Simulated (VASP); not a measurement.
Level of theory: PBEsol GGA, VASP's PBE PAW potentials (set 64) (plane waves; VASP).

Input for VASP

File KPOINTS:
```
Automatic
0
G
6 6 4
```

### INCAR
```
# general
SYSTEM  = ZrSe2
PREC    = Accurate
ENCUT   = 520
LREAL   = .FALSE.
LASPH   = .TRUE.

# electronic loop
EDIFF   = 1E-6
NELM    = 100
ALGO    = Normal
LMAXMIX = 4

# smearing
ISMEAR  = 0
SIGMA   = 0.05

# functional
GGA     = PS

# ions
IBRION  = 2
NSW     = 60
ISIF    = 3
EDIFFG  = -0.02

# output
LWAVE   = .FALSE.
LCHARG  = .FALSE.
```

**POSCAR**
```
ZrSe2
1
    1.8755562595    -3.2485589582     0.0000000000
    1.8755562595     3.2485589582    -0.0000000000
   -0.0000000000     0.0000000000     6.1595067171
Zr Se
1 2
Direct
  0.0000000000   1.0000000000   1.0000000000
  0.3333330000   0.6666670000   0.2558553769
  0.6666670000   0.3333330000   0.7441446231
```

POTCAR, in this order: Zr_sv Se (PBE.64 set). Program: vasp_std.

What will the output report for the number of irreducible k-points (NKPTS), largest plane-wave count, number of space-group operations, FFT grid (NGX, NGY, NGZ)?

```json
{
 "number of irreducible k-points (NKPTS)": "24",
 "largest_plane_wave_count": "2040",
 "number_of_space_group_operations": "12",
 "FFT grid (NGX, NGY, NGZ)": "28 × 28 × 48"
}
```

The compound is ZrSe2 in the 1T layered structure. This run relaxes it. Symmetry was kept, so distortions that lower it aren't found. The start is the result of an earlier pass.
